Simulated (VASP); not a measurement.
These are PBE GGA, VASP's PBE PAW potentials (set 64) (plane waves; VASP) values and carry that method's errors.

VASP input:

INCAR:
```
SYSTEM  =  Li2S
PREC  =  Accurate; ENCUT  =  400; LREAL  =  F
LASPH  =  T
EDIFF  =  1E-6; NELM  =  100; ALGO  =  Normal
ISMEAR  =  -1; SIGMA  =  0.02
GGA  =  PE
ISIF  =  2
LWAVE  =  F; LCHARG  =  F
```

### KPOINTS
```
Automatic mesh
0
Gamma
7 7 7
0 0 0
```

POSCAR:
```
Li2S
1
    0.0000000000     2.7784670000     2.7784670000
    2.7784670000     0.0000000000     2.7784670000
    2.7784670000     2.7784670000     0.0000000000
Li S
2 1
Direct
  0.7500000000   0.7500000000   0.7500000000
  0.2500000000   0.2500000000   0.2500000000
  0.0000000000   0.0000000000   0.0000000000
```

POTCAR, in this order: Li_sv S (PBE.64 set). Program: vasp_std.

What VASP printed:

**OSZICAR**
```
       N       E                     dE             d eps       ncg     rms          rms(c)
DAV:   1     0.360356290636E+02    0.36036E+02   -0.49844E+03   400   0.985E+02
DAV:   2    -0.629500494073E+01   -0.42331E+02   -0.40581E+02   494   0.184E+02
DAV:   3    -0.121458468428E+02   -0.58508E+01   -0.58331E+01   710   0.540E+01
DAV:   4    -0.123126073384E+02   -0.16676E+00   -0.16663E+00   554   0.114E+01
DAV:   5    -0.123164630553E+02   -0.38557E-02   -0.38554E-02   608   0.157E+00    0.413E+00
DAV:   6    -0.120094429108E+02    0.30702E+00   -0.65728E-01   424   0.371E+00    0.320E+00
DAV:   7    -0.119924865759E+02    0.16956E-01   -0.20983E-01   560   0.228E+00    0.193E+00
DAV:   8    -0.120026378183E+02   -0.10151E-01   -0.32129E-02   510   0.129E+00    0.604E-01
DAV:   9    -0.120019444814E+02    0.69334E-03   -0.22933E-03   530   0.283E-01    0.216E-01
DAV:  10    -0.120024787099E+02   -0.53423E-03   -0.12361E-03   434   0.226E-01    0.129E-01
DAV:  11    -0.120024659159E+02    0.12794E-04   -0.78985E-05   546   0.665E-02    0.333E-02
DAV:  12    -0.120024681668E+02   -0.22510E-05   -0.74345E-06   460   0.218E-02    0.578E-03
DAV:  13    -0.120024679408E+02    0.22603E-06   -0.14440E-06   464   0.868E-03
   1 F= -.12002468E+02 E0= -.12002468E+02  d E =-.760754E-12
```

**OUTCAR**
```
------------------------ aborting loop because EDIFF is reached ----------------------------------------
  FORCE on cell =-STRESS in cart. coord.  units (eV):
  Direction    XX          YY          ZZ          XY          YZ          ZX
  --------------------------------------------------------------------------------------
  Total        0.3141310      0.3141310      0.3141310     -0.0000000      0.0000000     -0.0000000
  in kB       11.7320965     11.7320965     11.7320965     -0.0000000      0.0000000     -0.0000000
  external PRESSURE =      11.7320965 kB  Pullay stress =       0.0000000 kB
  volume of cell :       42.90
      direct lattice vectors                 reciprocal lattice vectors
     0.000000000  2.778467000  2.778467000    -0.179955349  0.179955349  0.179955349
     2.778467000  0.000000000  2.778467000     0.179955349 -0.179955349  0.179955349
     2.778467000  2.778467000  0.000000000     0.179955349  0.179955349 -0.179955349
 POSITION                                       TOTAL-FORCE (eV/Angst)
 -----------------------------------------------------------------------------------
      4.16770      4.16770      4.16770        -0.000000     -0.000000     -0.000000
      1.38923      1.38923      1.38923        -0.000000      0.000000     -0.000000
      0.00000      0.00000      0.00000         0.000000      0.000000      0.000000
 -----------------------------------------------------------------------------------
    total drift:                                0.000000      0.000000      0.000000
  FREE ENERGIE OF THE ION-ELECTRON SYSTEM (eV)
  ---------------------------------------------------
  free  energy   TOTEN  =       -12.0024679408 eV

  energy  without entropy=      -12.0024679408  energy(sigma->0) =      -12.00246794
```
(Selected blocks of OUTCAR.)

File OUTCAR:
```
 val. band max:        1.9675687429   @ k =   0.0000   0.0000   0.0000

 cond. band min:       5.4404216790   @ k =   0.4286   0.4286   0.0000


 Fermi energy:         2.4304577137

 k-point     1 :       0.0000    0.0000    0.0000
  band No.  band energies     occupation
      1     -42.1916      2.00000
      2     -42.1339      2.00000
      3      -9.2432      2.00000
      4       1.9676      2.00000
      5       1.9676      2.00000
      6       1.9676      2.00000
      7       6.7469      0.00000
      8       8.2084      0.00000
      9       8.2084      0.00000
     10       8.2084      0.00000

 k-point     2 :       0.1429    0.0000    0.0000
  band No.  band energies     occupation
      1     -42.1888      2.00000
      2     -42.1378      2.00000
      3      -9.1645      2.00000
      4       1.1712      2.00000
      5       1.8412      2.00000
      6       1.8412      2.00000
      7       7.2340      0.00000
      8       8.5260      0.00000
      9       8.5260      0.00000
     10       8.7770      0.00000

 k-point     3 :       0.2857    0.0000    0.0000
  band No.  band energies     occupation
      1     -42.1806      2.00000
      2     -42.1450      2.00000
      3      -8.9681      2.00000
      4      -0.1540      2.00000
      5       1.5947      2.00000
      6       1.5947      2.00000
      7       7.9487      0.00000
      8       8.8085      0.00000
      9       8.8085      0.00000
     10       9.9506      0.00000

 k-point     4 :       0.4286    0.0000    0.0000
  band No.  band energies     occupation
      1     -42.1687      2.00000
      2     -42.1560      2.00000
      3      -8.7897      2.00000
      4      -1.0091      2.00000
      5       1.4250      2.00000
      6       1.4250      2.00000
      7       8.5111      0.00000
      8       8.6024      0.00000
      9       8.6024      0.00000
     10      10.6585      0.00000

 k-point     5 :       0.1429    0.1429    0.0000
...
```

At this cut-off the stress carries a Pulay error, which pulls relaxed volumes low.

The structure comes from a computed database's Li2S entry; how it stands against other phases isn't given here. The cell was not relaxed at this level, and its volume differs by -5.9 % from the start's.
